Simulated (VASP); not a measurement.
Consider the following.

```yaml
crystal:
  lattice:
    - [1.78587, -3.09322, 0.00000]
    - [1.78587, 3.09322, 0.00000]
    - [0.00000, 0.00000, 5.30428]
  atoms:
    - { symbol: Mn, position: [0.00000, 0.00000, 0.50000], spin: 2.4 }
    - { symbol: Mn, position: [0.00000, 0.00000, 0.00000], spin: 2.4 }
    - { symbol: As, position: [0.33333, 0.66667, 0.25000], spin: -0.1 }
    - { symbol: As, position: [0.66667, 0.33333, 0.75000], spin: -0.1 }
```

Method: PBEsol GGA, VASP's PBE PAW potentials (set 64) (plane waves; VASP 6.6.1). Run with 480 eV cut-off, 18×18×8 Γ-centred mesh, first-order Methfessel-Paxton smearing of 0.10 eV, potentials Mn_pv As.

Each row applies one change to this cell, which was relaxed at other settings and keeps the small stress of the first row; at a fixed cut-off the stress holds a Pulay part, so it need not integrate to ΔE exactly. Stress is in GPa, positive when the cell is compressed.

```csv
change,ΔE (meV/atom),σxx,σyy,σzz,"largest shear component, with its sign (GPa)",largest force (eV/Å),moment (μB)
none,0.0,0.67,0.67,1.18,0.00,0.000,4.79
isotropic strain of +0.5 %,-0.4,-0.65,-0.65,-0.12,0.00,0.000,4.97
isotropic strain of -0.5 %,2.4,2.20,2.20,2.94,0.00,0.000,4.63
isotropic strain of +1.0 %,0.8,-1.94,-1.94,-1.40,0.00,0.000,5.13
isotropic strain of -1.0 %,7.1,3.79,3.79,4.84,0.00,0.000,4.47
isotropic strain of +1.5 %,(withheld),(withheld),(withheld),(withheld),(withheld),(withheld),(withheld)
isotropic strain of -1.5 %,14.1,5.55,5.55,6.91,0.00,0.000,4.29
isotropic strain of +2.0 %,9.3,-4.65,-4.65,-4.09,0.00,0.000,5.35
isotropic strain of -2.0 %,23.6,7.56,7.56,9.26,0.00,0.000,4.14
isotropic strain of +2.5 %,(withheld),(withheld),(withheld),(withheld),(withheld),(withheld),(withheld)
isotropic strain of -2.5 %,36.0,9.83,9.83,11.92,0.00,0.000,3.99
isotropic strain of +3.0 %,24.3,-6.15,-6.15,-5.54,0.00,0.000,5.69
isotropic strain of -3.0 %,51.7,12.45,12.45,15.02,0.00,0.000,3.88
```

Q: What belongs in the gaps?

A: 
- isotropic strain of +1.5 %, ΔE (meV/atom): 4.0
- isotropic strain of +1.5 %, σxx: -3.35
- isotropic strain of +1.5 %, σyy: -3.35
- isotropic strain of +1.5 %, σzz: -2.82
- isotropic strain of +1.5 %, largest shear component, with its sign (GPa): 0.00
- isotropic strain of +1.5 %, largest force (eV/Å): 0.000
- isotropic strain of +1.5 %, moment (μB): 5.24
- isotropic strain of +2.5 %, ΔE (meV/atom): 16.2
- isotropic strain of +2.5 %, σxx: -5.60
- isotropic strain of +2.5 %, σyy: -5.60
- isotropic strain of +2.5 %, σzz: -4.96
- isotropic strain of +2.5 %, largest shear component, with its sign (GPa): 0.00
- isotropic strain of +2.5 %, largest force (eV/Å): 0.000
- isotropic strain of +2.5 %, moment (μB): 5.50

Failed runs are left out, and for metals the shear rows, which the mesh's noise covers.

The compound is MnAs in the NiAs type structure. The spin order is the one that the start imposed; others were not tried in this run.
